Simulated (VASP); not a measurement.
A convergence study with VASP on PbI2 (space group no. 164 when undisturbed): one setting is varied, all else stays as given below, so the limit is that of these other settings. One atom is moved off its site, so that forces are finite.

```
PbI2
1.0
    2.29140    -3.96882     0.00000
    2.29140     3.96882     0.00000
    0.00000     0.00000     7.01490
Pb I
1 2
Cartesian
  0.00000   0.00000   0.05000
  2.29140   1.32294   1.87999
  2.29140  -1.32294   5.13491
```

Level of theory: PBE GGA, VASP's PBE PAW potentials (set 64) (plane waves; VASP). The tightest run used: 720 eV cut-off, 6×6×4 Γ-centred mesh, Fermi-Dirac smearing of 0.010 eV, potentials Pb_d I.

Unless said otherwise, spin-orbit coupling is left out, though it shifts the bands of the heavy elements here. Gaps are read on the run's mesh, which can miss a band edge.

```json
[
 {"setting": "ENCUT = 105", "E (eV/atom)": "29.3935", "pressure (GPa)": "-578.26", "largest force (eV/Å)": "1.513", "gap on the mesh (eV)": "1.764", "plane waves": "324"},
 {"setting": "ENCUT = 120", "E (eV/atom)": "10.1768", "pressure (GPa)": "-310.68", "largest force (eV/Å)": "0.770", "gap on the mesh (eV)": "2.134", "plane waves": "391"},
 {"setting": "ENCUT = 135", "E (eV/atom)": "2.0433", "pressure (GPa)": "-155.78", "largest force (eV/Å)": "0.324", "gap on the mesh (eV)": "2.246", "plane waves": "482"},
 {"setting": "ENCUT = 150", "E (eV/atom)": "-1.0173", "pressure (GPa)": "-75.51", "largest force (eV/Å)": "0.251", "gap on the mesh (eV)": "2.251", "plane waves": "542"},
 {"setting": "ENCUT = 165", "E (eV/atom)": "-2.2142", "pressure (GPa)": "-35.63", "largest force (eV/Å)": "0.257", "gap on the mesh (eV)": "2.246", "plane waves": "626"},
 {"setting": "ENCUT = 180", "E (eV/atom)": "-2.6511", "pressure (GPa)": "-16.14", "largest force (eV/Å)": "0.260", "gap on the mesh (eV)": "2.235", "plane waves": "711"},
 {"setting": "ENCUT = 210", "E (eV/atom)": "-2.8439", "pressure (GPa)": "-1.87", "largest force (eV/Å)": "0.257", "gap on the mesh (eV)": "2.221", "plane waves": "911"},
 {"setting": "ENCUT = 240", "E (eV/atom)": "-2.8548", "pressure (GPa)": "0.86", "largest force (eV/Å)": "0.257", "gap on the mesh (eV)": "2.218", "plane waves": "1091"}
]
```

These are the cheaper rows. Estimate the results at ENCUT = 720, and how far the last row shown lies from them.

| quantity | tightest run | last row shown is off by |
|---|---|---|
| E (eV/atom) | -2.8560 | 0.0012 |
| pressure (GPa) | 1.07 | -0.21 |
| largest force (eV/Å) | 0.256 | 0.000 |
| gap on the mesh (eV) | 2.219 | -0.001 |

Left out are rungs that failed or repeat a setting and relaxations that didn't move; long series are thinned to 24 rows.

The structure is a typed PbI2 crystal (space group no. 164). The cell was not relaxed at this level, it is distorted from the ideal structure.
